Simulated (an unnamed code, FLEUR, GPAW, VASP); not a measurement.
## One structure in several programs: Ca2GaCu2 (Immm, 5 atoms in the cell)

Self-consistent single point.

```
CELL_PARAMETERS angstrom
     -2.18686     2.72865     4.58024
      2.18686    -2.72865     4.58024
      2.18686     2.72865    -4.58024
ATOMIC_POSITIONS crystal
  Ca 0.30549 0.80549 0.50000
  Ca 0.69451 0.19451 0.50000
  Ga 0.00000 0.00000 0.00000
  Cu 0.74647 0.50000 0.24647
  Cu 0.25353 0.50000 0.75353
```

Shared settings, as the unnamed code writes them: kpoints.mp_grid.grid = 5 5 5; scf.occupations.method = fermi_dirac; scf.occupations.width = 0.1 eV. Potentials and cutoffs stand in the table.

```csv
code,model,pressure (GPa),largest force (eV/Å),cutoff
VASP,"LDA (PZ), VASP's LDA PAW potentials (set 64)",-7.49,0.074,300 eV
FLEUR,"LDA (Perdew-Zunger), all-electron FLAPW (FLEUR), scalar-relativistic valence",–,0.084,Kmax 3.8 1/bohr
GPAW,"LDA (Perdew-Wang 92), GPAW PAW datasets LDA (gpaw-data 1.0.1)",-6.60,0.070,850 eV
unnamed code,"LDA (PW92), default PAW files made with PBE",-6.97,0.084,420 eV
```

Size of the force on each atom (eV/Å): Sizes of forces hide their directions.

```
code      Ca1    Ca2    Ga3    Cu4    Cu5
------  -----  -----  -----  -----  -----
VASP    0.074  0.074  0.000  0.063  0.063
FLEUR   0.084  0.084  0.000  0.061  0.061
GPAW    0.070  0.070  0.000  0.047  0.047
unnamed  0.084  0.084  0.000  0.067  0.067
```

A dash marks a value that a program does not give, or that is left out as unsure.

On the unnamed code's run: spin polarisation is off.

The spread over the programs that give each value: pressure within 0.89 GPa; largest force within 0.014 eV/Å.

FLEUR treats all electrons, but the usual bases taken here (sphere radii, linearisation, local orbitals, empty states) were not tested for convergence, so the values are no reference for the others. The unnamed code's pressure is given at a fixed set of plane waves, as the other plane-wave codes print theirs. The same LDA comes in different parametrisations, which differ slightly.

VASP's run is marked for a possible Pulay error in its stress at this cutoff; no cutoff test was made.

The starting cell comes from a database of computed structures (which also holds hypothetical and non-ambient phases and stackings), without a prior relaxation at this level. Its lattice was rescaled by a random factor within 2.5 % of one.

Left out of this page: CP2K, Elk and SIESTA (not drawn, or without a comparable value).

Keys are those of the unnamed code.
